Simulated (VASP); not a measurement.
# NbAl2 (NbAl2 in the AlB2 type) (P6/mmm) in VASP: a series of runs

The runs below take NbAl2 (NbAl2 in the AlB2 type) through single point, relaxation of cell and atoms, with PBEsol.

Program: VASP 6.6.1. These are calculated values, not measurements. Logs are shortened: lines on timing, memory, paths and dates and some standing lists are left out, and cuts for length are marked.

### Step 1. The cell of the first run

It takes space group P6/mmm (No. 191, hexagonal). The conventional cell has a = 4.450 Å, b = 4.450 Å, c = 2.801 Å, α = 90.00°, β = 90.00°, γ = 120.00°. Nb (site symmetry 6/mmm) has 2 Nb at 2.80 Å and 12 Al at 2.93 Å within 3.7 Å. Within 3.4 Å of Al (site symmetry -6m2) lie 5 Al at 2.57 to 2.80 Å and 6 Nb at 2.93 Å.

### Step 2. Single point, PBEsol

INCAR

```
SYSTEM = NbAl2
PREC = Accurate
ENCUT = 520
EDIFF = 1E-6
ISMEAR = 1
SIGMA = 0.2
LREAL = .FALSE.
LASPH = .TRUE.
NELM = 100
ALGO = Fast
ISIF = 2
LWAVE = .FALSE.
LCHARG = .FALSE.
GGA = PS
NBANDS = 16
```

KPOINTS

```
regular mesh
0
G
  9 9 10
  0 0 0
```

POSCAR

```
NbAl2
1.0
    4.4498571234      0.0000033519      0.0000000000
   -2.2249314646      3.8536876361      0.0000000000
    0.0000000000      0.0000000000      2.8011630621
Nb Al
1 2
Direct
    0.0000000000      0.0000000000      0.0000000000
    0.3333333333      0.6666666667      0.5000000000
    0.6666666667      0.3333333333      0.5000000000
```

Potentials or basis: VASP PAW PBE potentials, release 64 (Nb_sv, Al).

On the command line:

```sh
> cat potpaw_PBE.64/Nb_sv/POTCAR potpaw_PBE.64/Al/POTCAR > POTCAR
> mpirun -np 1 vasp_std > vasp.out
```

OUTCAR:

```text
SYSTEM = NbAl2
   PREC = Accurate
   ENCUT = 520
   EDIFF = 1E-6
   ISMEAR = 1
   LREAL = .FALSE.
   LASPH = .TRUE.
   NELM = 100
   ISIF = 2
   GGA = PS

 ion  position               nearest neighbor table
   1  0.000  0.000  0.000-   2 2.93   3 2.93   2 2.93   3 2.93   3 2.93   3 2.93   2 2.93   2 2.93
                             3 2.93   3 2.93   2 2.93   2 2.93
   2  0.333  0.667  0.500-   3 2.57   3 2.57   3 2.57   1 2.93   1 2.93   1 2.93   1 2.93   1 2.93
                             1 2.93
   3  0.667  0.333  0.500-   2 2.57   2 2.57   2 2.57   1 2.93   1 2.93   1 2.93   1 2.93   1 2.93
                             1 2.93

  LATTYP: Found a hexagonal cell.
 ALAT       =     4.4498571234
 C/A-ratio  =     0.6294950567

  Lattice vectors:

 A1 = (   4.4498571234,   0.0000033519,   0.0000000000)
 A2 = (  -2.2249314646,   3.8536876361,   0.0000000000)
 A3 = (   0.0000000000,   0.0000000000,   2.8011630621)

Analysis of symmetry for initial positions (statically):
=====================================================================
 Subroutine PRICEL returns:
 Original cell was already a primitive cell.

 Routine SETGRP: Setting up the symmetry group for a
 hexagonal supercell.

 Subroutine GETGRP returns: Found 24 space group operations
 (whereof 24 operations were pure point group operations)
 out of a pool of 24 trial point group operations.

The static configuration has the point symmetry D_6h.

Analysis of symmetry for dynamics (positions and initial velocities):
=====================================================================
 Subroutine PRICEL returns:
 Original cell was already a primitive cell.

 Routine SETGRP: Setting up the symmetry group for a
 hexagonal supercell.

 Subroutine GETGRP returns: Found 24 space group operations
 (whereof 24 operations were pure point group operations)
 out of a pool of 24 trial point group operations.

The dynamic configuration has the point symmetry D_6h.

 Subroutine INISYM returns: Found 24 space group operations
 (whereof 24 operations are pure point group operations),
 and found     1 'primitive' translations

----------------------------------------------------------------------------------------

                                     Primitive cell

  volume of cell :      48.0354

  direct lattice vectors                    reciprocal lattice vectors
     4.449857123  0.000003352  0.000000000     0.224726219  0.129745969  0.000000000
    -2.224931465  3.853687636  0.000000000    -0.000000195  0.259491599  0.000000000
     0.000000000  0.000000000  2.801163062     0.000000000  0.000000000  0.356994569

  length of vectors
     4.449857123  4.449857123  2.801163062     0.259491599  0.259491599  0.356994569

  position of ions in fractional coordinates (direct lattice)
     0.000000000  0.000000000  0.000000000
     0.333333333  0.666666667  0.500000000
     0.666666667  0.333333333  0.500000000

  ion indices of the primitive-cell ions
   primitive index   ion index
                 1           1
                 2           2
                 3           3

----------------------------------------------------------------------------------------

 KPOINTS: regular mesh

Automatic generation of k-mesh.
 Grid dimensions read from file:
 generate k-points for:    9    9   10

 Generating k-lattice:

  Cartesian coordinates                     Fractional coordinates (reciprocal lattice)
     0.024969580  0.014416219  0.000000000     0.111111111 -0.000000000  0.000000000
    -0.000000022  0.028832400  0.000000000     0.000000000  0.111111111  0.000000000
     0.000000000  0.000000000  0.035699457     0.000000000  0.000000000  0.100000000

  Length of vectors
     0.028832400  0.028832400  0.035699457

  Shift w.r.t. Gamma in fractional coordinates (k-lattice)
     0.000000000  0.000000000  0.000000000

 Subroutine IBZKPT returns following result:
 ===========================================

 Found     72 irreducible k-points:

 Following reciprocal coordinates:
            Coordinates               Weight
  0.000000  0.000000  0.000000      1.000000
  0.111111 -0.000000  0.000000      6.000000
  0.222222 -0.000000  0.000000      6.000000
  0.333333  0.000000  0.000000      6.000000
  0.444444 -0.000000  0.000000      6.000000
  0.111111  0.111111  0.000000      6.000000
[... 16 lines left out ...]
  0.333333  0.222222  0.100000     24.000000
  0.333333  0.333333  0.100000      4.000000
 [... further k-points ...]
   k-points           NKPTS =     72   k-points in BZ     NKDIM =     72   number of bands    NBANDS=     16
   number of dos      NEDOS =    301   number of ions     NIONS =      3
   total plane-waves  NPLWV =  31104
   dimension x,y,z NGX =    36 NGY =   36 NGZ =   24
   dimension x,y,z NGXF=    72 NGYF=   72 NGZF=   48
   ions per type =               1   2
   NGX,Y,Z   is equivalent  to a cutoff of  13.45, 13.45, 14.24 a.u.
   NGXF,Y,Z  is equivalent  to a cutoff of  26.90, 26.90, 28.49 a.u.
 SYSTEM =  NbAl2
   PREC   = accura    normal or accurate (medium, high low for compatibility)
   ISTART =      0    job   : 0-new  1-cont  2-samecut
   ICHARG =      2    charge: 1-file 2-atom 10-const
   ISPIN  =      1    spin polarized calculation?
   LNONCOLLINEAR =      F non collinear calculations
   LSORBIT =      F    spin-orbit coupling
   LASPH  =      T    aspherical Exc in radial PAW
   ENCUT  =  520.0 eV  38.22 Ry    6.18 a.u.   8.27  8.27  5.21*2*pi/ulx,y,z
   NELM   =    100;   NELMIN=  2; NELMDL= -5     # of ELM steps
   EDIFF  = 0.1E-05   stopping-criterion for ELM
   LREAL  =      F    real-space projection
   EDIFFG = 0.1E-04   stopping-criterion for IOM
   NSW    =      0    number of steps for IOM
   IBRION =     -1    ionic relax: 0-MD 1-quasi-New 2-CG
   NFREE  =      0    steps in history (QN), initial steepest desc. (CG)
   ISIF   =      2    stress and relaxation
   ISYM   =      2    0-nonsym 1-usesym 2-fastsym
   POTIM  = 0.5000    time-step for ionic-motion
   TEBEG  =    0.0;   TEEND  =   0.0 temperature during run
   PSTRESS=    0.0 pullay stress
   NELECT =      19.0000    total number of electrons
   NUPDOWN=      -1.0000    fix difference up-down
   EMIN   =  10.00;   EMAX   =-10.00  energy-range for DOS
   EFERMI =   0.00;   METHOD = LEGACY
   ISMEAR =     1;   SIGMA  =   0.20  broadening in eV -4-tet -1-fermi 0-gaus
   EFERMI_NEDOS =   21; number of points for ismear=-14 and -15
   IALGO  =     68    algorithm
   IMIX   =      4    mixing-type and parameters
     AMIX     =   0.40;   BMIX     =  1.00
     AMIX_MAG =   1.60;   BMIX_MAG =  1.00
  volume/ion in A,a.u.               =      16.01       108.05
  Fermi-wavevector in a.u.,A,eV,Ry     =   1.201727  2.270934 19.648808  1.444147
  Thomas-Fermi vector in A             =   2.337527
   LORBIT       =      0    0 simple, 1 ext, 2 COOP (PROOUT), +10 PAW based schemes
   GGA     = PS    functional components
   LHFCALC =     F    Hartree Fock is set to
   AEXX    =    0.0000 exact exchange contribution
   IVDW    =     0    specifies the selected vdW correction
   LEPSILON=     F    determine dielectric tensor
   LRPA    =     F    only Hartree local field effects (RPA)
 non-spin polarized calculation
 RMM-DIIS sequential band-by-band and
 Methfessel and Paxton  Order N= 1 SIGMA  =   0.20
  energy-cutoff  :      520.00
  volume of cell :       48.04
 maximum number of plane-waves:      1337
 NGX is ok and might be reduce to    36
   NGX = 17   NGY = 17   NGZ = 11

 number of electron      19.0000001 magnetization

 Free energy of the ion-electron system (eV)
  ---------------------------------------------------
  ext. energy  EPLUGINS =         0.00000000
  ---------------------------------------------------
  free energy    TOTEN  =       -19.79241276 eV

  energy without entropy =      -19.78883642  energy(sigma->0) =      -19.79122065

 E-fermi :   9.6661     XC(G=0): -11.3564

 val. band max:        9.6606198549   @ k =   0.4444  -0.0000   0.2000
 cond. band min:       9.6893433730   @ k =   0.2222   0.1111   0.1000
 fundamental gap:      0.0287235180
 Fermi energy:         9.6661468251

 k-point     1 :       0.0000    0.0000    0.0000
  band No.  band energies     occupation
      1     -44.7963      2.00000
      2     -20.9603      2.00000
      3     -20.9603      2.00000
      4     -20.2840      2.00000
      5      -0.4004      2.00000
      6       6.0371      2.00000
[... 8 lines left out ...]
     15      14.8438      0.00000
     16      17.2063      0.00000

 k-point     2 :       0.1111   -0.0000    0.0000
  band No.  band energies     occupation
      1     -44.7962      2.00000
      2     -20.9629      2.00000
      3     -20.9609      2.00000
      4     -20.2839      2.00000
      5      -0.2611      2.00000
      6       5.5255      2.00000
[... 8 lines left out ...]
     15      15.1149      0.00000
     16      17.4209      0.00000

 k-point     3 :       0.2222   -0.0000    0.0000
  band No.  band energies     occupation
      1     -44.7960      2.00000
      2     -20.9698      2.00000
      3     -20.9624      2.00000
      4     -20.2836      2.00000
      5       0.1467      2.00000
      6       4.5802      2.00000
[... 8 lines left out ...]
     15      15.5093      0.00000
     16      17.8152      0.00000

 k-point     4 :       0.3333    0.0000    0.0000
  band No.  band energies     occupation
      1     -44.7958      2.00000
      2     -20.9776      2.00000
      3     -20.9642      2.00000
      4     -20.2834      2.00000
      5       0.7908      2.00000
      6       3.5887      2.00000
[... 8 lines left out ...]
     15      15.9664      0.00000
     16      17.5845      0.00000

 k-point     5 :       0.4444   -0.0000    0.0000
  band No.  band energies     occupation
      1     -44.7956      2.00000
      2     -20.9827      2.00000
      3     -20.9654      2.00000
      4     -20.2832      2.00000
      5       1.6045      2.00000
      6       2.6184      2.00000
[... 8 lines left out ...]
     15      16.3505      0.00000
     16      17.5096      0.00000

 k-point     6 :       0.1111    0.1111    0.0000
  band No.  band energies     occupation
      1     -44.7961      2.00000
      2     -20.9675      2.00000
      3     -20.9622      2.00000
      4     -20.2837      2.00000
      5       0.0125      2.00000
      6       4.8736      2.00000
[... 8 lines left out ...]
     15      15.7564      0.00000
     16      17.8233      0.00000

 k-point     7 :       0.2222    0.1111    0.0000
  band No.  band energies     occupation
      1     -44.7958      2.00000
      2     -20.9742      2.00000
      3     -20.9645      2.00000
      4     -20.2834      2.00000
      5       0.5387      2.00000
      6       4.0261      2.00000
[... 8 lines left out ...]
     15      16.5675      0.00000
     16      17.5762      0.00000

 k-point     8 :       0.3333    0.1111    0.0000
  band No.  band energies     occupation
      1     -44.7957      2.00000
      2     -20.9801      2.00000
      3     -20.9665      2.00000
      4     -20.2832      2.00000
      5       1.2701      2.00000
      6       3.1254      2.00000
[... 8 lines left out ...]
     15      16.6425      0.00000
     16      17.8587      0.00000

 k-point     9 :       0.4444    0.1111    0.0000
  band No.  band energies     occupation
      1     -44.7956      2.00000
      2     -20.9825      2.00000
      3     -20.9673      2.00000
      4     -20.2831      2.00000
      5       1.9824      2.00000
      6       2.3622      2.00000
[... 8 lines left out ...]
     15      15.9009      0.00000
     16      18.5010      0.00000
[... 172 lines left out ...]
 k-point    19 :       0.2222    0.1111    0.1000
  band No.  band energies     occupation
      1     -44.7833      2.00000
      2     -20.9606      2.00000
      3     -20.9511      2.00000
      4     -20.3953      2.00000
      5       0.7264      2.00000
      6       4.1821      2.00000
[... 8 lines left out ...]
     15      16.2052      0.00000
     16      16.4771      0.00000

 k-point    20 :       0.3333    0.1111    0.1000
  band No.  band energies     occupation
      1     -44.7832      2.00000
      2     -20.9663      2.00000
      3     -20.9531      2.00000
      4     -20.3950      2.00000
      5       1.4417      2.00000
      6       3.2863      2.00000
[... 8 lines left out ...]
     15      16.5866      0.00000
     16      17.0577      0.00000

 k-point    21 :       0.4444    0.1111    0.1000
  band No.  band energies     occupation
      1     -44.7831      2.00000
      2     -20.9686      2.00000
      3     -20.9539      2.00000
      4     -20.3948      2.00000
      5       2.1166      2.00000
      6       2.5565      2.00000
[... 8 lines left out ...]
     15      16.2345      0.00000
     16      17.2982      0.00000

 k-point    22 :       0.2222    0.2222    0.1000
  band No.  band energies     occupation
      1     -44.7832      2.00000
      2     -20.9642      2.00000
      3     -20.9547      2.00000
      4     -20.3950      2.00000
      5       1.3272      2.00000
      6       3.5845      2.00000
[... 8 lines left out ...]
     15      16.6104      0.00000
     16      17.3898      0.00000

 k-point    23 :       0.3333    0.2222    0.1000
  band No.  band energies     occupation
      1     -44.7831      2.00000
      2     -20.9659      2.00000
      3     -20.9576      2.00000
      4     -20.3948      2.00000
      5       2.0530      2.00000
      6       2.9334      2.00000
[... 8 lines left out ...]
     15      16.5760      0.00000
     16      17.7729      0.00000

 k-point    24 :       0.3333    0.3333    0.1000
  band No.  band energies     occupation
      1     -44.7830      2.00000
      2     -20.9626      2.00000
      3     -20.9626      2.00000
      4     -20.3947      2.00000
      5       2.6003      2.00000
      6       2.6003      2.00000
[... 8 lines left out ...]
     15      16.1030      0.00000
     16      18.1610      0.00000

 [... further k-points ...]
[... 5 lines left out ...]
  --------------------------------------------------------------------------------------
  -------------------------------------------------------------------------------------
  Total        0.0021912      0.0021912     -0.0239059     -0.0000000     -0.0000000      0.0000000
  in kB        0.0730853      0.0730853     -0.7973593     -0.0000000     -0.0000000      0.0000000
  external PRESSURE =      -0.2170629 kB  Pullay stress =       0.0000000 kB

 VOLUME and BASIS-vectors are now :
 -----------------------------------------------------------------------------
  energy-cutoff  :      520.00
  volume of cell :       48.04
      direct lattice vectors                 reciprocal lattice vectors
     4.449857123  0.000003352  0.000000000     0.224726219  0.129745969  0.000000000
    -2.224931465  3.853687636  0.000000000    -0.000000195  0.259491599  0.000000000
     0.000000000  0.000000000  2.801163062     0.000000000  0.000000000  0.356994569

 POSITION                                       TOTAL-FORCE (eV/Angst)
 -----------------------------------------------------------------------------------
      0.00000      0.00000      0.00000        -0.000000     -0.000000     -0.000000
     -0.00000      2.56913      1.40058         0.000000     -0.000000      0.000000
      2.22493      1.28456      1.40058        -0.000000      0.000000     -0.000000
 -----------------------------------------------------------------------------------
    total drift:                               -0.000000     -0.000000      0.000000

  FREE ENERGIE OF THE ION-ELECTRON SYSTEM (eV)
  ---------------------------------------------------
  free  energy   TOTEN  =       -19.7924127604 eV

  energy  without entropy=      -19.7888364182  energy(sigma->0) =      -19.79122065
```

Run time: 3.4 min. Hardware: 1 thread of AMD EPYC 7R43 (Zen 3), shared host; peak memory 0.17 GiB.

Results:

```
Free energy : -19.7924 eV
Pressure    : 0.0 GPa
```

Caveat: the PAW data sets were made with another functional, which shifts forces and pressure a little.

### Step 3. Relaxation of cell and atoms, PBEsol

INCAR

```
PREC     = Accurate       # precision mode
ENCUT    = 600            # plane-wave cutoff, eV
EDIFF    = 1E-6           # SCF threshold, eV
ISMEAR   = 1              # smearing method
SIGMA    = 0.2            # smearing width, eV
LREAL    = F              # projectors in reciprocal space
LASPH    = T              # aspherical terms in the spheres
NELM     = 100            # most SCF steps
ALGO     = Fast           # electronic algorithm
ISIF     = 3              # what is computed and relaxed
LWAVE    = F              # write WAVECAR
LCHARG   = F              # write CHGCAR
GGA      = PS             # functional
IBRION   = 2              # ionic algorithm
NSW      = 80             # ionic steps
EDIFFG   = -0.001         # ionic threshold
```

KPOINTS

```
regular mesh
0
Gamma
  9 9 10
```

POSCAR

```
NbAl2
1.0
    4.4480048895      0.0000033505      0.0000000000
   -2.2240053464      3.8520835553      0.0000000000
    0.0000000000      0.0000000000      2.8021456708
Nb Al
1 2
Direct
    0.0000000000      0.0000000000      0.0000000000
    0.3333333333      0.6666666667      0.5000000000
    0.6666666667      0.3333333333      0.5000000000
```

Potentials or basis: VASP PAW PBE potentials, release 64 (Nb_sv, Al).

On the command line:

```sh
> cat potpaw_PBE.64/Nb_sv/POTCAR potpaw_PBE.64/Al/POTCAR > POTCAR
> mpirun -np 1 vasp_std > vasp.out
```

It took 5.5 min on 1 thread of AMD EPYC 7R43 (Zen 3), shared host; peak memory 0.18 GiB.

It converged, with:

```yaml
Free_energy: -19.7926 eV
Relaxed_volume: 16.01 Å³/atom
Relaxed_cell: a = 4.451 Å, b = 4.451 Å, c = 2.800 Å, α = 90.00°, β = 90.00°, γ = 120.00°
Space_group_after_relaxing_to_0.05_Å: P6/mmm (No. 191)
Energy_gained_by_relaxing: 0.0 meV/atom
Ionic_steps: 11
Pressure_after_relaxing: 0.0 GPa
```

Final structure:
```
Nb Al
1.0
     4.45087    0.00000    0.00000
    -2.22544    3.85456    0.00000
     0.00000    0.00000    2.80028
Nb Al
1 2
Cartesian
  0.0000 0.0000 0.0000
  0.0000 2.5697 1.4001
  2.2254 1.2849 1.4001
```

Levels at points of the mesh, in eV from the Fermi level:
```tsv
k point	band 6	band 7	band 8	band 9	band 10	band 11	band 12	band 13
(0.00, 0.00, 0.00)	-3.63	-3.63	-2.25	-0.75	1.19	1.19	2.90	2.90
(0.00, 0.00, 0.50)	-5.31	-2.42	-2.42	-0.57	-0.57	1.36	1.36	2.27
```

Caveat: the PAW data sets were made with another functional, which shifts forces and pressure a little.
